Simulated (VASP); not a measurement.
Given:

```xyz
2
Lattice="0.0000 1.7918 1.7918 1.7918 0.0000 1.7918 1.7918 1.7918 0.0000" Properties=species:S:1:pos:R:3 pbc="T T T"
B      0.0000     0.0000     0.0000
N      0.8959     0.8959     0.8959
```

Calculation: LDA (Ceperley-Alder, Perdew-Zunger), VASP's LDA PAW potentials (set 64) (plane waves; VASP). Numerical set-up: 600 eV cut-off, 14×14×14 Γ-centred mesh, Gaussian smearing of 0.050 eV, potentials B N.

Each row applies one change to this cell, which was relaxed at other settings and keeps the small stress of the first row; at a fixed cut-off the stress holds a Pulay part, so it need not integrate to ΔE exactly. Stress is in GPa, positive when the cell is compressed; gaps are those on the k-mesh, and 0.00 means metallic.

| change | ΔE (meV/atom) | σxx | σyy | σzz | largest shear component, with its sign (GPa) | gap (eV) |
|---|---|---|---|---|---|---|
| none | 0.0 | -0.30 | -0.30 | -0.30 | 0.00 | 4.37 |
| shear strain γ_xy = +0.5 % with the ions relaxed | 0.2 | -0.29 | -0.29 | -0.30 | -2.37 | 4.36 |
| shear strain γ_xy = -0.5 % with the ions relaxed | 0.2 | -0.29 | -0.29 | -0.30 | 2.37 | 4.36 |
| shear strain γ_xy = +1.0 % with the ions relaxed | 0.9 | -0.24 | -0.24 | -0.29 | -4.75 | 4.34 |
| shear strain γ_xy = -1.0 % with the ions relaxed | 0.9 | -0.24 | -0.24 | -0.29 | 4.75 | 4.34 |
| shear strain γ_xy = +1.5 % with the ions relaxed | 1.9 | -0.17 | -0.17 | -0.28 | -7.12 | 4.31 |
| shear strain γ_xy = -1.5 % with the ions relaxed | 1.9 | -0.17 | -0.17 | -0.28 | 7.12 | 4.31 |
| shear strain γ_xy = +2.0 % with the ions relaxed | 3.4 | -0.07 | -0.07 | -0.27 | -9.49 | 4.28 |
| shear strain γ_xy = -2.0 % with the ions relaxed | 3.4 | -0.07 | -0.07 | -0.27 | 9.49 | 4.28 |
| shear strain γ_xy = +2.5 % with the ions relaxed | 5.3 | 0.06 | 0.06 | -0.25 | -11.87 | 4.25 |
| shear strain γ_xy = -2.5 % with the ions relaxed | 5.3 | 0.06 | 0.06 | -0.25 | 11.87 | 4.25 |
| shear strain γ_xy = +3.0 % with the ions relaxed | 7.7 | 0.22 | 0.22 | -0.23 | -14.25 | 4.22 |
| shear strain γ_xy = -3.0 % with the ions relaxed | 7.7 | 0.22 | 0.22 | -0.23 | 14.25 | 4.22 |

Failed runs are left out, and for metals the shear rows, which the mesh's noise covers.

The compound is BN in the zinc blende structure.
